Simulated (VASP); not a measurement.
Be₄SeTe₃ (ordered alloy cell): computed properties

Computed with PBEsol GGA, VASP's PBE PAW potentials (set 64) (plane waves; VASP).

For Be$_{4}$SeTe$_{3}$, the space group comes out as P-43m (215), the cell comes out as a = b = c = 5.497 Å, α = β = γ = 90.00° and the volume per atom is 20.76 Å³/atom. The band gap (over mesh and band path) is 1.81 eV and the smallest direct gap (over mesh and band path) is 1.81 eV. The band-edge character comes out as direct, Γ to Γ and the density is 4.98 g/cm³. This cubic cell folds the X points of the zinc-blende lattice onto Γ, so the direct label doesn't show a direct gap in the zinc-blende sense: BeSe and BeTe themselves have indirect gaps, from Γ to X.

```xyz
8
Lattice="5.4965 0.0000 0.0000 0.0000 5.4965 0.0000 0.0000 0.0000 5.4965" Properties=species:S:1:pos:R:3 pbc="T T T"
Be     0.0597     5.4368     5.4368
Be     2.6886     2.8079     5.4368
Be     2.6886     5.4368     2.8079
Be     0.0597     2.8079     2.8079
Te     1.3741     1.3741     1.3741
Te     4.1224     4.1224     1.3741
Te     4.1224     1.3741     4.1224
Se     1.3741     4.1224     4.1224
```

Unless said otherwise, spin-orbit coupling is left out, though it shifts the bands of the heavy elements here.

The structure was generated: Be4SeTe3 was put into an ordered model structure (P-43m), which need not be its known phase. It was relaxed first. Symmetry was kept, so distortions that lower it aren't found.
